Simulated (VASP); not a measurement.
**PIr: single point with PBE**

PIr:

```
Ir P
1.0
     2.78751    0.00000    0.00000
     0.00000    3.61537    0.00000
     0.00000    0.00000    6.14578
Ir P
2 2
Direct
  0.25000 0.75000 0.45270
  0.75000 0.25000 0.54730
  0.25000 0.25000 0.22130
  0.75000 0.75000 0.77870
```

The cell was built by a generator and needn't be a form met in nature.

| Property | Result |
| --- | --- |
| Program | VASP 6.6.1 |
| Task | single point |
| Functional | PBE |
| Potentials or basis | VASP PAW PBE potentials, release 64 (Ir, P) |
| Cutoff | 520 eV |
| k mesh | 6 × 5 × 3 |
| Occupations | gaussian, width 0.01 eV |
| Spin | no spin polarisation |
| Dipole correction | no |
| Further INCAR settings | ALGO = Normal; EDIFF = 1e-06; NBANDS = 22 |

| Quantity | Value |
| --- | --- |
| Pressure | 66.3 GPa |
| Largest force | 5.073 eV/Å |
| Band gap on the k mesh | none (metal or under the smearing width) |

Forces in eV/Å, atoms in the order of the input:
```
Ir   0.000  0.000 -5.073
Ir   0.000  0.000  5.073
P    0.000  0.000 -2.633
P    0.000  0.000  2.633
```

Stress tensor (GPa, compression positive):
```
 57.82   0.00   0.00
  0.00 109.58   0.00
  0.00   0.00  31.42
```

Levels at points of the mesh, in eV from the Fermi level:
| k point | band 11 | band 12 | band 13 | band 14 | band 15 | band 16 | band 17 | band 18 |
| --- | --- | --- | --- | --- | --- | --- | --- | --- |
| (0.00, 0.00, 0.00) | -1.92 | -1.57 | -1.06 | 0.25 | 2.61 | 2.63 | 3.24 | 3.29 |
| (0.50, 0.00, 0.00) | -1.64 | -1.64 | -1.26 | -1.26 | 1.45 | 1.45 | 4.06 | 4.06 |

Wall time 21 s on 1 thread of AMD EPYC 9R14 (Zen 4) (shared host), peak memory 0.16 GiB.

Caveat: the k mesh is coarse (spacing up to 0.38 Å⁻¹), so the values aren't converged; the pressure on the cell as given is tens of GPa; forces of over 1 eV/Å show positions far from the minimum, so gaps and moduli don't describe the material at rest. The run has no spin-orbit coupling, so splittings on Ir are missing.
